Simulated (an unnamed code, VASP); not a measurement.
## Cross-check of Hf (Hf strained to the junction's net) between VASP and the unnamed code

Aim: how closely do two programs agree when they are given the same cell, functional and k mesh? The structure shown is the end of the unnamed-code relaxation below.

Main program and level: unnamed code; plane waves, with VASP 6.6.1 beside it; PBE.

### Step 1. The structure

Symmetry: P6_3/mmc, No. 194, hexagonal system. Conventional cell: a = 3.237 Å, b = 3.237 Å, c = 5.038 Å, α = 90.00°, β = 90.00°, γ = 120.00°. Hf has 12 Hf at 3.14 to 3.24 Å nearest.

### Step 2. The unnamed code: relaxation, PBE

The unnamed code runs on its default PAW (the set named soft_2) files.

This run makes the geometry at which the two programs are then compared.

File input.yaml:

```yaml
crystal:
  lattice:
    - [3.237, 0.0, 0.0]
    - [-1.6185, 2.8033242321, 0.0]
    - [0.0, 0.0, 5.0091265625]
  atoms:
    - { symbol: Hf, position: [0.0, 0.0, 0.0] }
    - { symbol: Hf, position: [0.3333333333, 0.6666666667, 0.5] }
kpoints:
  mp_grid: { grid: [12, 12, 6] }
scf:
  occupations: { method: fermi_dirac, width: 0.1 }
  max_iter: 150
hamiltonian:
  xc: pbe
relax:
  f_tol: 0.01
  max_steps: 40
  cell: { fix: [a, b, angles] }
```

Launch:

```console
$ dft run input.yaml --threads 4 --pin off --max-ram 10240MiB --backend cpu --events-out ev --progress --plain --runs-dir out
```

Numbers of over 12 decimals in the logs are rounded to 6 here.

The log of the run:

```text
Engine: dft, aarch64-unknown-linux-gnu
Pseudopotentials: kind: paw
Pseudopotential: Hf, paw, valence charge 26, recommended cutoff 420 eV (normal), Hf.paw
Functional definition: PBE
  parameter kappa = 0.804
  parameter beta = 0.066725
  exchange = pbe_x(kappa = kappa, mu = beta*pi^2/3)
  correlation = pbe_c(beta = beta)
Crystal: 2 atoms, lattice volume = 45.455 Å³
Basis set: ecut = 420 eV, 905 PW (Γ), exchange–correlation on 48×48×72 points (8 copies of the dense FFT grid, shifted against one another)
Bands: 32, of which v1, the nominal top of the filled ones, is band 26 counted from 1 (25 counted from 0)
Symmetry: 24 space group operations
Space group: P63/mmc (ITA 194), of the structure as read, at distance tolerance 3.6e-5 Å
k-points: 76 of 864
Non-local potential: Hf, projectors of the file, l = 0: 3, l = 1: 2, l = 2: 2, l = 3: 3
PAW form: soft (Blöchl's): semilocal exchange-correlation on the pseudo side does not see the compensation charge
PAW one-centre angular grid: Hf, 590 points (default); XC on 64 Gauss nodes
Initial density: superposition of atomic densities (neutral atoms: chi_scale 0, normalization atom), corrected by the library's trained network
Initial wavefunctions: pseudopotential atomic-orbital guess
Functional: x = pbe(κ = 0.804, μ = 0.219515), c = pbe(β = 0.066725)
SCF iter   1: F=—  HF=-31442.743204 eV  |F-HF|=—  |Δ(HF+E_count)|=         —  Δρ=2.89e-3  dr2=1.88e-3  ethr=1.77e-3  ⟨swp⟩=4.5  Hψ=7967  notcnv=0
preconditioner: auto → Kerker (q_TF=auto, 2.790 Å⁻¹)  [metal: Δε(μ)=0.032 eV  Ē_g=17.569 eV  σ=0.100 eV  W_gap=0.08  n_scr=22 (ndim 8)  ℏωp=38.2 eV  f_vac=0.000  D(μ)=1.65/eV (n_scr^D=10)]
SCF iter   2: F=—  HF=-31442.743561 eV  |F-HF|=—  |Δ(HF+E_count)|=   3.57e-4  Δρ=1.81e-3  dr2=8.18e-4  ethr=3.61e-6  ⟨swp⟩=2.4  Hψ=4966  notcnv=0
SCF iter   3: F=—  HF=-31442.743766 eV  |F-HF|=—  |Δ(HF+E_count)|=   2.05e-4  Δρ=2.50e-4  dr2=2.56e-5  ethr=1.57e-6  ⟨swp⟩=2.0  Hψ=2834  notcnv=0
SCF iter   4: F=—  HF=-31442.743782 eV  |F-HF|=—  |Δ(HF+E_count)|=   1.56e-5  Δρ=8.90e-5  dr2=1.89e-6  ethr=4.91e-8  ⟨swp⟩=2.1  Hψ=4416  notcnv=0
SCF iter   5: F=—  HF=-31442.743782 eV  |F-HF|=—  |Δ(HF+E_count)|=   2.41e-7  Δρ=3.16e-5  dr2=2.38e-7  ethr=3.64e-9  ⟨swp⟩=3.2  Hψ=5252  notcnv=0
SCF iter   6: F=—  HF=-31442.743781 eV  |F-HF|=—  |Δ(HF+E_count)|=   5.23e-7  Δρ=1.30e-5  dr2=3.64e-8  ethr=1.92e-10  ⟨swp⟩=5.8  Hψ=10936  notcnv=0
SCF iter   7: F=-31442.743781 eV  HF=-31442.743781 eV  |F-HF|=2.60e-9  |Δ(HF+E_count)|=   2.20e-8  Δρ=3.39e-6  dr2=4.38e-9  ethr=7.01e-11  ⟨swp⟩=4.9  Hψ=9460  notcnv=0
SCF 1 converged in 7 iterations: F = -31442.743781 eV  dr2 = 4.38e-9
  greatest PAW one-centre occupation: 0.998 electrons in one spin orbital (limit 2), on the Hf atom at site 1 (counted from 0), in its partial waves of l = 0
relax step   1: F+E_penalty+E_count = -31442.74378102 eV  Δ(F+E_penalty+E_count) = +0.000e0 eV  max|allowed force component| = 1.665e-16 eV/Å  Δτ_max = 0.0000 Å  P = -0.724 GPa  Ω = 45.455 Å³  fix = [a, b, alpha, beta, gamma]  reactions: a -1.640, b -1.640 GPa  (7 SCF iters, dr2 threshold 1.00e-7 eV, accepted)
[...]
relax step   2: F+E_penalty+E_count = -31442.74401036 eV  Δ(F+E_penalty+E_count) = -2.293e-4 eV  max|allowed force component| = 2.868e-16 eV/Å  Δτ_max = 0.0000 Å  P = -1.814 GPa  Ω = 45.922 Å³  energy of the carried Pulay correction = -1.261e-4 eV  fix = [a, b, alpha, beta, gamma]  reactions: a -2.296, b -2.296 GPa  (5 SCF iters, dr2 threshold 2.00e-7 eV, accepted)
[...]
relax step   3: F+E_penalty+E_count = -31442.74461131 eV  Δ(F+E_penalty+E_count) = -6.010e-4 eV  max|allowed force component| = 1.665e-16 eV/Å  Δτ_max = 0.0000 Å  P = -1.349 GPa  Ω = 45.720 Å³  energy of the carried Pulay correction = -7.160e-5 eV  fix = [a, b, alpha, beta, gamma]  reactions: a -2.017, b -2.017 GPa  (4 SCF iters, dr2 threshold 2.00e-7 eV, accepted)
[...]
relax step   4: F+E_penalty+E_count = -31442.74468259 eV  Δ(F+E_penalty+E_count) = -7.127e-5 eV  max|allowed force component| = 1.301e-16 eV/Å  Δτ_max = 0.0000 Å  P = -1.349 GPa  Ω = 45.720 Å³  fix = [a, b, alpha, beta, gamma]  reactions: a -2.017, b -2.017 GPa  stress off target by 1.18e-2 GPa on what of the cell is left free  SCF on the basis re-selected at this cell (its energy is not comparable with the rows above)  (6 SCF iters)
basis re-selected at this cell: Δ(F+E_penalty+E_count) = -7.127e-5 eV, ΔP = +0.000 GPa vs the last step (what re-selecting the basis moved, of the pressure what is left beyond the Pulay correction that the steps carried, after the strain that the cell walked since its last selection, with what the two solves' SCF thresholds leave and, on support functions, any second-order correction that the steps lacked; it is no m [...]
SCF converged after 6 iterations
Free energy (F): -31442.744683 eV
Harris-Foulkes:  -31442.744683 eV  (|F-HF|=0.00e0)
Internal energy: -31442.687787 eV  (E = F + TS)
E sigma→0 (E₀):  -31442.716235 eV
Entropy (-TS):   -0.056895 eV (-28.448 meV/atom)
Fermi energy:    19.431777 eV
--- Per-component energies (eV) ---
  E_band       = 45.813504
  E_kinetic    = 846.865724
  E_local      = -10260.849640  (includes V_loc(G=0)·N_el)
  E_nonlocal   = -2488.869177
  E_hartree    = 4817.899289
  E_xc         = -599.730301
  E_vxc        = -531.723730  (∫ρ·V_xc dr)
  E_paw        = -13855.269030  (= ΣΔE_a)
  E_vpaw       = 2844.591753  (= ΣTr[D̂ρ^β])
  E_aug_tail   = -0.000003  (compensation charges beyond the density's cutoff)
  E_ewald      = -9902.734651
  E_smearing   = -0.056895  (= −TS)
  E_closure    = -0.000000  (closes the sum)
  Σ components = -31442.744683   (vs F -31442.744683, Δ=0.00e0)
--- Forces (eV/Å), atoms counted from 1 ---
  atom   1  Hf     0.00000000     0.00000000    -0.00000000
  atom   2  Hf    -0.00000000    -0.00000000     0.00000000
  max |Σ_I F_I| component: 1.85e-17 eV/Å
--- Stress (GPa, compression-positive) ---
       -2.016877       0.000000       0.000000
        0.000000      -2.016877      -0.000000
        0.000000      -0.000000      -0.011752
  P = ⅓ Tr σ = -1.3485 GPa (-13.485 kbar)
--- Relaxed structure (3 steps of the walk, 3 accepted, 1 SCFs on fresh bases) ---
  F+E_penalty+E_count = -31442.74468259 eV   max|allowed force component| = 1.301e-16 eV/Å   (the final SCF, on the basis selected at the relaxed cell)
  cell:  # Å, volume = 45.7195 Å³
    - [3.237000, 0, 0]
    - [-1.618500, 2.803324, 0]
    - [0, 0, 5.038318]
  atoms:
    - { symbol: Hf, position: [9.251858539620023e-18, -5.08852219630634e-17, 0] }
    - { symbol: Hf, position: [0.333333, 0.666667, 0.500000] }
```

Elapsed: 4.1 s, on 4 threads of Arm Neoverse V2, shared host; peak memory 0.4 GiB.

### Step 3. VASP: single point, PBE

The same cell, functional, mesh and smearing now go to VASP, with its own data sets.

Lines of VASP's logs that name or quote its potential files are left out.

File INCAR:

```
SYSTEM = Hf
PREC = Accurate
ENCUT = 500
EDIFF = 1E-06
NELM = 120
ISMEAR = -1
SIGMA = 0.1
LREAL = .FALSE.
ALGO = Normal
GGA = PE
NBANDS = 16
LASPH = .TRUE.
LORBIT = 11
LWAVE = .FALSE.
LCHARG = .FALSE.
ISIF = 2
GGA_COMPAT = .FALSE.
```

File POSCAR:

```
Hf
1.0
    3.2370000000      0.0000000000      0.0000000000
   -1.6185000000      2.8033242321      0.0000000000
    0.0000000000      0.0000000000      5.0383178392
Hf
2
Direct
    0.0000000000      1.0000000000      1.0000000000
    0.3333333334      0.6666666666      0.5000000000
```

File KPOINTS:

```
Automatic mesh
0
Gamma
12 12 6
0 0 0
```

PAW data sets: Hf_pv (PBE family, release 64).

Launch:

```console
$ mpirun -np 1 vasp_std
```

The log of the run:

```text
[banner, memory and clock lines left out]
running    1 mpi-ranks, on    1 nodes
 distrk:  each k-point on    1 cores,    1 groups
 distr:  one band on    1 cores,    1 groups

 POSCAR found type information on POSCAR Hf
 POSCAR found :  1 types and       2 ions
 LDA part: xc-table for (Slater+PW92), standard interpolation
 POSCAR, INCAR and KPOINTS ok, starting setup
 FFT: planning ... GRIDC
 FFT: planning ... GRID_SOFT
 FFT: planning ... GRID
 WAVECAR not read
 entering main loop
       N       E                     dE             d eps       ncg     rms          rms(c)
DAV:   1     0.481492773766E+02    0.48149E+02   -0.11052E+04  2440   0.114E+03
DAV:   2    -0.187652595143E+02   -0.66915E+02   -0.65545E+02  3216   0.250E+02
DAV:   3    -0.205953170485E+02   -0.18301E+01   -0.17906E+01  3200   0.275E+01
DAV:   4    -0.206105794642E+02   -0.15262E-01   -0.15256E-01  3056   0.315E+00
DAV:   5    -0.206107791511E+02   -0.19969E-03   -0.19968E-03  3192   0.299E-01    0.642E+01
DAV:   6    -0.200662679383E+02    0.54451E+00   -0.52606E-01  2880   0.489E+00    0.380E+01
DAV:   7    -0.198796597639E+02    0.18661E+00   -0.88253E-01  2952   0.606E+00    0.184E+00
DAV:   8    -0.198686209636E+02    0.11039E-01   -0.58341E-02  2784   0.164E+00    0.379E-01
DAV:   9    -0.198687248931E+02   -0.10393E-03   -0.12028E-03  3376   0.260E-01    0.196E-01
DAV:  10    -0.198687092847E+02    0.15608E-04   -0.60102E-05  2848   0.540E-02    0.219E-01
DAV:  11    -0.198687131583E+02   -0.38736E-05   -0.59765E-06  3160   0.191E-02    0.112E-02
DAV:  12    -0.198687132050E+02   -0.46748E-07   -0.42963E-07  1808   0.467E-03
   1 F= -.19868713E+02 E0= -.19840258E+02  d E =-.569098E-01
```

From OUTCAR (step 3):

```text
ion  position               nearest neighbor table
   1  0.000  0.000  0.000-   2 3.14   2 3.14   2 3.14   2 3.14   2 3.14   2 3.14
   2  0.333  0.667  0.500-   1 3.14   1 3.14   1 3.14   1 3.14   1 3.14   1 3.14

  LATTYP: Found a hexagonal cell.
 ALAT       =     3.2370000000
 C/A-ratio  =     1.5564775530

 Subroutine GETGRP returns: Found 24 space group operations
 (whereof 12 operations were pure point group operations)

The static configuration has the point symmetry D_3h.
 The point group associated with its full space group is D_6h.

 Found     76 irreducible k-points:

   k-points           NKPTS =     76   k-points in BZ     NKDIM =     76   number of bands    NBANDS=     16

   dimension x,y,z NGX =    24 NGY =   24 NGZ =   40
   dimension x,y,z NGXF=    48 NGYF=   48 NGZF=   80

   ENCUT  =  500.0 eV  36.75 Ry    6.06 a.u.   5.90  5.90  9.19*2*pi/ulx,y,z

   NELECT =      20.0000    total number of electrons

 k-points in reciprocal lattice and weights: Automatic mesh
   0.00000000  0.00000000  0.00000000       0.001
   0.08333333  0.00000000  0.00000000       0.007
   0.16666667 -0.00000000  0.00000000       0.007
   0.25000000  0.00000000  0.00000000       0.007
   0.33333333  0.00000000  0.00000000       0.007
   0.41666667 -0.00000000  0.00000000       0.007
   0.50000000  0.00000000  0.00000000       0.003
   0.08333333  0.08333333  0.00000000       0.007
   0.16666667  0.08333333  0.00000000       0.014
[...]
0.33333333  0.25000000  0.50000000       0.014
   0.33333333  0.33333333  0.50000000       0.002

 average (electrostatic) potential at core
       1 -37.6138       2 -37.6138

 E-fermi :   4.7634

 k-point     1 :       0.0000    0.0000    0.0000
  band No.  band energies     occupation
    ...
      4     -25.5213      2.00000
      5     -25.5213      2.00000
      6     -25.5053      2.00000
      7      -2.5362      2.00000
      8       1.1670      2.00000
      9       5.4766      0.00160
     10       5.9077      0.00002
     11       5.9077      0.00002
     12       6.3677      0.00000
     13       6.7467      0.00000
    ...

 k-point     2 :       0.0833    0.0000    0.0000
  band No.  band energies     occupation
    ...
      4     -25.5567      2.00000
      5     -25.5254      2.00000
      6     -25.5138      2.00000
      7      -2.3342      2.00000
      8       1.3629      2.00000
      9       5.2014      0.02475
     10       5.4434      0.00223
     11       6.0972      0.00000
     12       6.5194      0.00000
     13       6.7331      0.00000
    ...

 k-point     3 :       0.1667   -0.0000    0.0000
  band No.  band energies     occupation
    ...
      6     -25.5378      2.00000
      7      -1.7563      2.00000
      8       1.8859      2.00000
      9       4.5395      1.80754
     10       4.7506      1.06435
     11       6.0271      0.00001
     12       6.5921      0.00000
     13       6.6246      0.00000
     14       6.6555      0.00000
     15       7.2733      0.00000
    ...

  Total       -0.6931255     -0.6931255     -0.1500827      0.0000000      0.0000000      0.0000000
  in kB      -24.2896287    -24.2896287     -5.2594419      0.0000000      0.0000000      0.0000000
  external PRESSURE =     -17.9462331 kB  Pullay stress =       0.0000000 kB

  energy-cutoff  :      500.00
  volume of cell :       45.72
      direct lattice vectors                 reciprocal lattice vectors
     3.237000000  0.000000000  0.000000000     0.308928020  0.178359675  0.000000000
    -1.618500000  2.803324232  0.000000000     0.000000000  0.356719351  0.000000000
     0.000000000  0.000000000  5.038317839     0.000000000  0.000000000  0.198478943

 POSITION                                       TOTAL-FORCE (eV/Angst)
 -----------------------------------------------------------------------------------
      0.00000      0.00000      0.00000         0.000000      0.000000      0.000000
      0.00000      1.86888      2.51916        -0.000000      0.000000      0.000000
 -----------------------------------------------------------------------------------
    total drift:                               -0.000000      0.000000      0.000000

  FREE ENERGIE OF THE ION-ELECTRON SYSTEM (eV)
  ---------------------------------------------------
  free  energy   TOTEN  =       -19.8687132050 eV

  energy  without entropy=      -19.8118034402  energy(sigma->0) =      -19.84025832

 total charge
# of ion       s       p       d       tot
------------------------------------------
    1        0.389   6.379   1.520   8.288
    2        0.389   6.379   1.520   8.288
--------------------------------------------------
tot          0.778  12.757   3.041  16.576

[... 3 further parts left out ...]
```

Harder data sets than Hf_pv exist (the GW ones), and pressures, volumes and forces can shift noticeably with them.

### Step 4. Side by side

Known differences besides the potentials themselves: the data sets hold 52 valence electrons in the unnamed code (on its default PAW (the set named soft_2) files) and 20 in VASP; the cutoff is 420 eV in the unnamed code and 500 eV in VASP; the unnamed code's pressure holds a Pulay correction, VASP's none. Total energies have different zeros and are not compared.

The two programs side by side:

| quantity | unnamed code | VASP | difference |
| --- | --- | --- | --- |
| pressure (GPa) | -1.35 | -1.79 | +0.45 |

### Step 5. Results

- difference in pressure (single point, PBE): 0.45 GPa

The difference in pressure is 0.45 GPa (single point, PBE), within the 1 GPa picked in this series as the mark of a large difference. The data sets hold unlike numbers of valence electrons (52 in the unnamed code and 20 in VASP), so part of the differences may come from the potentials. How closely two codes agree says nothing of how well the functional describes the real material.

[Lines on the potential files, build, host, timing and source positions are cut from VASP's logs without a mark.]

[Logs are printed without paths, hosts, clocks, repeated set-up lines and the standing remarks that a program may print on its own settings, such as how far it seeks lower states.]

[Hosts, paths, dates, database ids (printed as entryN), source tags and the programs' standing remarks are cut or masked in the printed files.]

[VASP runs that did not converge can be left out without a line of their own.]
